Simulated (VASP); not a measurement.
```
CELL_PARAMETERS angstrom
      0.00000     3.21023     3.21023
      3.20223     0.00801     3.20223
      3.20223     3.20223     0.00801
ATOMIC_POSITIONS crystal
  Sn 0.00000 0.00000 0.00000
  Te 0.50000 0.50000 0.50000
```

Method: PBE GGA, VASP's PBE PAW potentials (set 64) (plane waves; VASP 6.6.1). Settings: 480 eV cut-off, 8×8×8 Γ-centred mesh, Gaussian smearing of 0.050 eV, potentials Sn_d Te.

### Question
Predict the energy per atom (σ→0).

### Answer

```json
{
  "energy per atom (σ→0)": "-3.782 eV/atom"
}
```

The compound is SnTe in the rock salt structure, which distorts at low temperature. This cell was strained or had an atom moved on purpose.
